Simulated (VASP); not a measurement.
Calculation: PBE GGA, VASP's PBE PAW potentials (set 64) (plane waves; VASP).

Input for VASP

### KPOINTS
```
Automatic mesh
0
Monkhorst-Pack
2 2 1
0 0 0
```

**INCAR**
```
! general
SYSTEM   =  Pt36H less a layer
PREC     =  Normal
ENCUT    =  400
LREAL    =  Auto
LASPH    =  .TRUE.
ISYM     =  0

! electronic loop
EDIFF    =  1E-5
NELM     =  100
NELMIN   =  4
ALGO     =  Fast
LMAXMIX  =  6

! smearing
ISMEAR   =  1
SIGMA    =  0.1

! functional
GGA      =  PE

! ions
IBRION   =  2
NSW      =  60
ISIF     =  2
EDIFFG   =  -0.03

! output
LWAVE    =  .FALSE.
LCHARG   =  .FALSE.
```

File POSCAR:
```
Pt36H less a layer
1
    8.4146912141    -0.0000000000    -0.0000000000
    4.2073456071     7.2873362926     0.0000000000
    0.0000000000     0.0000000000    21.0374353669
Pt H
27 1
Direct
  0.1111110000   0.1111110000   0.4455690000
  0.4444440000   0.1111110000   0.4455690000
  0.7777780000   0.1111110000   0.4455690000
  0.1111110000   0.4444440000   0.4455690000
  0.4444440000   0.4444440000   0.4455690000
  0.7777780000   0.4444440000   0.4455690000
  0.1111110000   0.7777780000   0.4455690000
  0.4444440000   0.7777780000   0.4455690000
  0.7777780000   0.7777780000   0.4455690000
 -0.1111110000   0.2222220000   0.5544310000
  0.2222220000   0.2222220000   0.5544310000
  0.5555560000   0.2222220000   0.5544310000
 -0.1111110000   0.5555560000   0.5544310000
  0.2222220000   0.5555560000   0.5544310000
  0.5555560000   0.5555560000   0.5544310000
 -0.1111110000   0.8888890000   0.5544310000
  0.2222220000   0.8888890000   0.5544310000
  0.5555560000   0.8888890000   0.5544310000
  0.0000000000   0.0000000000   0.6632940000
  0.3333330000   0.0000000000   0.6632940000
  0.6666670000   0.0000000000   0.6632940000
  0.0000000000   0.3333330000   0.6632940000
  0.3333330000   0.3333330000   0.6632940000
  0.6666670000   0.3333330000   0.6632940000
  0.0000000000   0.6666670000   0.6632940000
  0.3333330000   0.6666670000   0.6632940000
  0.6666670000   0.6666670000   0.6632940000
  0.5555560000   0.5555560000   0.7130970000
```

POTCAR, in this order: Pt H (PBE.64 set). Program: vasp_std.

Output of the run:

File OSZICAR:
```
...
DAV:   1    -0.156445422998E+03   -0.11832E-02   -0.13618E+00  1952   0.238E+00    0.172E-01
RMM:   2    -0.156447531386E+03   -0.21084E-02   -0.14894E-02  1953   0.370E-01    0.340E-01
RMM:   3    -0.156446840685E+03    0.69070E-03   -0.32951E-03  1983   0.158E-01    0.116E-01
RMM:   4    -0.156446954756E+03   -0.11407E-03   -0.10118E-03  2143   0.768E-02    0.146E-01
RMM:   5    -0.156446815988E+03    0.13877E-03   -0.26193E-04  1952   0.411E-02    0.627E-02
RMM:   6    -0.156446941489E+03   -0.12550E-03   -0.20383E-04  1950   0.316E-02    0.123E-01
RMM:   7    -0.156446809333E+03    0.13216E-03   -0.14161E-04  1953   0.273E-02    0.457E-02
RMM:   8    -0.156446803016E+03    0.63170E-05   -0.43160E-05  1479   0.155E-02
   8 F= -.15644680E+03 E0= -.15643238E+03  d E =-.255790E-02
       N       E                     dE             d eps       ncg     rms          rms(c)
DAV:   1    -0.156445060869E+03    0.17485E-02   -0.34805E+00  1948   0.381E+00    0.279E-01
RMM:   2    -0.156450552376E+03   -0.54915E-02   -0.38564E-02  1953   0.593E-01    0.547E-01
RMM:   3    -0.156448744734E+03    0.18076E-02   -0.85371E-03  1983   0.254E-01    0.188E-01
RMM:   4    -0.156449118765E+03   -0.37403E-03   -0.26452E-03  2144   0.123E-01    0.237E-01
RMM:   5    -0.156448722654E+03    0.39611E-03   -0.67983E-04  1960   0.654E-02    0.124E-01
RMM:   6    -0.156448781201E+03   -0.58547E-04   -0.36802E-04  1966   0.431E-02    0.159E-01
RMM:   7    -0.156448641512E+03    0.13969E-03   -0.49202E-04  2008   0.489E-02    0.742E-02
RMM:   8    -0.156448614771E+03    0.26741E-04   -0.12242E-04  1944   0.275E-02    0.359E-02
RMM:   9    -0.156448606896E+03    0.78749E-05   -0.31566E-05  1277   0.125E-02
   9 F= -.15644861E+03 E0= -.15643450E+03  d E =-.436178E-02
       N       E                     dE             d eps       ncg     rms          rms(c)
DAV:   1    -0.156448640771E+03   -0.26000E-04   -0.14016E+00  1948   0.242E+00    0.210E-01
RMM:   2    -0.156451036845E+03   -0.23961E-02   -0.15846E-02  1953   0.380E-01    0.377E-01
RMM:   3    -0.156450189111E+03    0.84773E-03   -0.36729E-03  1986   0.167E-01    0.139E-01
RMM:   4    -0.156450429877E+03   -0.24077E-03   -0.11325E-03  2019   0.830E-02    0.216E-01
RMM:   5    -0.156450090667E+03    0.33921E-03   -0.28195E-04  1971   0.440E-02    0.985E-02
RMM:   6    -0.156450081610E+03    0.90579E-05   -0.12613E-04  1959   0.269E-02    0.667E-02
RMM:   7    -0.156450069186E+03    0.12424E-04   -0.15895E-04  1986   0.277E-02    0.584E-02
RMM:   8    -0.156450048490E+03    0.20696E-04   -0.51016E-05  1652   0.175E-02    0.200E-02
RMM:   9    -0.156450050002E+03   -0.15119E-05   -0.14355E-05  1080   0.829E-03
  10 F= -.15645005E+03 E0= -.15643630E+03  d E =-.144311E-02
       N       E                     dE             d eps       ncg     rms          rms(c)
DAV:   1    -0.156448752083E+03    0.12964E-02   -0.21191E+00  1944   0.297E+00    0.256E-01
RMM:   2    -0.156452317240E+03   -0.35652E-02   -0.23802E-02  1953   0.466E-01    0.459E-01
RMM:   3    -0.156451081817E+03    0.12354E-02   -0.54879E-03  1986   0.204E-01    0.170E-01
RMM:   4    -0.156451435492E+03   -0.35368E-03   -0.16967E-03  2019   0.102E-01    0.266E-01
RMM:   5    -0.156450920377E+03    0.51512E-03   -0.43117E-04  1977   0.539E-02    0.124E-01
RMM:   6    -0.156450896748E+03    0.23629E-04   -0.19546E-04  1956   0.334E-02    0.807E-02
RMM:   7    -0.156450886861E+03    0.98875E-05   -0.24359E-04  2008   0.339E-02    0.784E-02
RMM:   8    -0.156450847407E+03    0.39453E-04   -0.85634E-05  1941   0.226E-02    0.246E-02
RMM:   9    -0.156450849763E+03   -0.23557E-05   -0.23349E-05  1161   0.105E-02
  11 F= -.15645085E+03 E0= -.15643753E+03  d E =-.224287E-02
       N       E                     dE             d eps       ncg     rms          rms(c)
DAV:   1    -0.156450682820E+03    0.16459E-03   -0.10155E+00  1948   0.205E+00    0.172E-01
RMM:   2    -0.156452551601E+03   -0.18688E-02   -0.12015E-02  1953   0.328E-01    0.332E-01
RMM:   3    -0.156451720488E+03    0.83111E-03   -0.27250E-03  1980   0.145E-01    0.104E-01
RMM:   4    -0.156451802994E+03   -0.82506E-04   -0.77205E-04  2147   0.685E-02    0.127E-01
RMM:   5    -0.156451684085E+03    0.11891E-03   -0.18280E-04  1959   0.347E-02    0.604E-02
RMM:   6    -0.156451705730E+03   -0.21645E-04   -0.11038E-04  1948   0.240E-02    0.818E-02
RMM:   7    -0.156451670948E+03    0.34781E-04   -0.12877E-04  1968   0.251E-02    0.579E-02
RMM:   8    -0.156451650722E+03    0.20227E-04   -0.52174E-05  1640   0.173E-02    0.191E-02
RMM:   9    -0.156451650216E+03    0.50538E-06   -0.11896E-05  1061   0.788E-03
  12 F= -.15645165E+03 E0= -.15643861E+03  d E =-.800453E-03
       N       E                     dE             d eps       ncg     rms          rms(c)
DAV:   1    -0.156451515932E+03    0.13479E-03   -0.28258E-01  1956   0.108E+00    0.900E-02
RMM:   2    -0.156452028016E+03   -0.51208E-03   -0.33604E-03  1953   0.173E-01    0.172E-01
RMM:   3    -0.156451803959E+03    0.22406E-03   -0.76446E-04  1980   0.768E-02    0.518E-02
RMM:   4    -0.156451830034E+03   -0.26075E-04   -0.21181E-04  2083   0.362E-02    0.677E-02
RMM:   5    -0.156451799805E+03    0.30230E-04   -0.52008E-05  1795   0.188E-02    0.301E-02
RMM:   6    -0.156451809996E+03   -0.10192E-04   -0.31941E-05  1255   0.129E-02    0.442E-02
RMM:   7    -0.156451799351E+03    0.10645E-04   -0.32038E-05  1272   0.127E-02    0.313E-02
RMM:   8    -0.156451793339E+03    0.60127E-05   -0.14416E-05  1047   0.912E-03
  13 F= -.15645179E+03 E0= -.15643895E+03  d E =-.943575E-03
       N       E                     dE             d eps       ncg     rms          rms(c)
DAV:   1    -0.156450565503E+03    0.12338E-02   -0.11320E+00  1944   0.216E+00    0.179E-01
RMM:   2    -0.156452583713E+03   -0.20182E-02   -0.13247E-02  1953   0.345E-01    0.340E-01
RMM:   3    -0.156451729111E+03    0.85460E-03   -0.29964E-03  1980   0.152E-01    0.112E-01
RMM:   4    -0.156451813291E+03   -0.84180E-04   -0.83657E-04  2118   0.716E-02    0.129E-01
RMM:   5    -0.156451687639E+03    0.12565E-03   -0.20494E-04  1956   0.369E-02    0.669E-02
RMM:   6    -0.156451701829E+03   -0.14190E-04   -0.11911E-04  1944   0.251E-02    0.851E-02
RMM:   7    -0.156451666428E+03    0.35401E-04   -0.14682E-04  1974   0.268E-02    0.589E-02
RMM:   8    -0.156451645817E+03    0.20611E-04   -0.55590E-05  1692   0.180E-02    0.199E-02
RMM:   9    -0.156451645216E+03    0.60140E-06   -0.12737E-05  1065   0.809E-03
  14 F= -.15645165E+03 E0= -.15643909E+03  d E =-.795453E-03
       N       E                     dE             d eps       ncg     rms          rms(c)
DAV:   1    -0.156451279193E+03    0.36662E-03   -0.60313E-01  1944   0.158E+00    0.133E-01
RMM:   2    -0.156452386069E+03   -0.11069E-02   -0.70378E-03  1953   0.252E-01    0.258E-01
RMM:   3    -0.156451875276E+03    0.51079E-03   -0.15774E-03  1980   0.111E-01    0.865E-02
RMM:   4    -0.156451910683E+03   -0.35407E-04   -0.43921E-04  2124   0.518E-02    0.910E-02
RMM:   5    -0.156451840780E+03    0.69903E-04   -0.10686E-04  1944   0.266E-02    0.510E-02
RMM:   6    -0.156451843845E+03   -0.30648E-05   -0.67155E-05  1906   0.188E-02
  15 F= -.15645184E+03 E0= -.15643913E+03  d E =-.994081E-03
       N       E                     dE             d eps       ncg     rms          rms(c)
DAV:   1    -0.156451985261E+03   -0.14448E-03   -0.18618E-01  1944   0.891E-01    0.946E-02
RMM:   2    -0.156452361771E+03   -0.37651E-03   -0.24151E-03  1953   0.143E-01    0.161E-01
RMM:   3    -0.156452206720E+03    0.15505E-03   -0.54624E-04  1962   0.628E-02    0.682E-02
RMM:   4    -0.156452251898E+03   -0.45178E-04   -0.18438E-04  1985   0.328E-02    0.889E-02
RMM:   5    -0.156452184977E+03    0.66921E-04   -0.59784E-05  1923   0.193E-02    0.344E-02
RMM:   6    -0.156452186920E+03   -0.19428E-05   -0.34168E-05  1275   0.130E-02
  16 F= -.15645219E+03 E0= -.15643944E+03  d E =-.343075E-03
```

OUTCAR:
```
------------------------ aborting loop because EDIFF is reached ----------------------------------------
  FORCE on cell =-STRESS in cart. coord.  units (eV):
  Direction    XX          YY          ZZ          XY          YZ          ZX
  --------------------------------------------------------------------------------------
  Total      -42.8027618    -42.8058366     -0.0516485      0.0016137     -0.0008156      0.0008227
  in kB      -53.1597077    -53.1635266     -0.0641459      0.0020041     -0.0010130      0.0010218
  external PRESSURE =     -35.4624601 kB  Pullay stress =       0.0000000 kB
  volume of cell :     1290.03
      direct lattice vectors                 reciprocal lattice vectors
     8.414691214  0.000000000  0.000000000     0.118839774 -0.068612176  0.000000000
     4.207345607  7.287336293  0.000000000     0.000000000  0.137224352  0.000000000
     0.000000000  0.000000000 21.037435367     0.000000000  0.000000000  0.047534311
 POSITION                                       TOTAL-FORCE (eV/Angst)
 -----------------------------------------------------------------------------------
      1.40971      0.81390      9.30207        -0.004715     -0.002632     -0.001318
      4.20009      0.81389      9.30211         0.004613     -0.002579     -0.001359
      7.01224      0.81345      9.36572         0.000028      0.000603      0.000503
      2.80488      3.23043      9.30214         0.000002      0.005332     -0.001179
      5.60994      3.23889      9.36724        -0.009085     -0.005152     -0.013128
      8.41459      3.23888      9.36719         0.009041     -0.005100     -0.013043
      4.21060      5.66607      9.36572         0.000414     -0.000287      0.000508
      7.01224      5.66781      9.36719        -0.000009      0.010447     -0.013255
      9.81391      5.66607      9.36572        -0.000496     -0.000345      0.000432
      8.41318      1.61812     11.66473         0.001471     -0.005856     -0.002192
      2.80488      1.61924     11.61288        -0.000003      0.000363     -0.004059
      5.61128      1.61810     11.66474        -0.000467     -0.005044     -0.002990
      9.81770      4.05044     11.66473         0.004205      0.002218     -0.003210
      4.20692      4.05047     11.66474        -0.004591      0.002127     -0.002995
      7.01220      4.04852     11.70853         0.000214      0.000078     -0.010013
     11.21958      6.47765     11.66235        -0.000007      0.000088      0.001232
      5.60789      6.47698     11.66474        -0.004339      0.002810     -0.002993
      8.41659      6.47703     11.66469         0.004231      0.002592     -0.002996
      0.00305      0.00180     13.96478        -0.000160     -0.000043      0.002418
      2.80489      0.01034     13.94979        -0.000035     -0.005932      0.005404
      5.60669      0.00182     13.96478         0.000127     -0.000069      0.002405
      1.41143      2.42390     13.94978        -0.005259      0.003103      0.005280
      4.19837      2.42396     13.94979         0.005079      0.003004      0.005329
      7.01220      2.40315     14.05339         0.000040      0.002145      0.007890
      2.80494      4.85470     13.96479        -0.000075      0.000227      0.002462
      5.58732      4.87123     14.05340         0.001709     -0.001011      0.007872
      8.43717      4.87117     14.05312        -0.001921     -0.001111      0.007655
      7.01222      4.04854     14.94384        -0.000011      0.000023      0.025341
 -----------------------------------------------------------------------------------
    total drift:                                0.001186     -0.000928     -0.079304
  FREE ENERGIE OF THE ION-ELECTRON SYSTEM (eV)
  ---------------------------------------------------
  free  energy   TOTEN  =      -156.4521869198 eV

  energy  without entropy=     -156.4139369448  energy(sigma->0) =     -156.43943693

 reached required accuracy - stopping structural energy minimisation
```
(Selected blocks of OUTCAR.)

CONTCAR:
```
Pt36H less a layer
   1.00000000000000
     8.4146912140999994    0.0000000000000000    0.0000000000000000
     4.2073456070999997    7.2873362926000000    0.0000000000000000
     0.0000000000000000    0.0000000000000000   21.0374353668999987
  Pt              H
    27     1
Direct
     0.1116860327194969    0.1116865062850176    0.4421672987794783
     0.4432949019086136    0.1116861534904462    0.4421692164414465
     0.7775200334742107    0.1116256171616567    0.4451928196213564
     0.1116845072121358    0.4432937988067409    0.4421709016646073
     0.4444562501373660    0.4444552450554193    0.4452655181484176
     0.7777609907767772    0.4444527926926906    0.4452629288764706
     0.1116248498642629    0.7775229308864507    0.4451928930610404
     0.4444517575524458    0.7777615668024851    0.4452629574334926
     0.7775216698985558    0.7775227903401289    0.4451930415368420
     0.8887982189894561    0.2220451425383336    0.5544750873670511
     0.2222317308486265    0.2221988573500400    0.5520102594145680
     0.5558218173705268    0.2220427783885336    0.5544755325560804
     0.8888231636346861    0.5558192118650619    0.5544750570933948
     0.2220384453265818    0.5558227688478321    0.5544754917062035
     0.5555507262934327    0.5555550545377506    0.5565570859582601
     0.8888863395324588    0.8888916502044193    0.5543618504216469
     0.2220406815989169    0.8887992158773047    0.5544754514426702
     0.5558229118375287    0.8888064371958428    0.5544730282562622
     0.0002391988024130    0.0002472638974947    0.6638061822921001
     0.3326225422367273    0.0014189846262925    0.6630937867725025
     0.6661732072522387    0.0002492445832907    0.6638060157006496
     0.0014248530191080    0.3326176358365306    0.6630932597508543
     0.3326194427186080    0.3326266825474429    0.6630935465975077
     0.6684428414005816    0.3297713072196897    0.6680181007804744
     0.0002473277843188    0.6661828636679783    0.6638066671383688
     0.3297699150874320    0.6684519253443276    0.6680186006816156
     0.6684499513352459    0.6684436913529145    0.6680054108709805
     0.5555516913872504    0.5555578825978864    0.7103450096356591
```

The cell holds a wide vacuum, so values per volume refer to the whole cell.

The cell is a thin slab with vacuum, built from Pt (fcc): H adatom in an hcp hollow site of the close-packed face, directly above a Pt atom of the second layer.
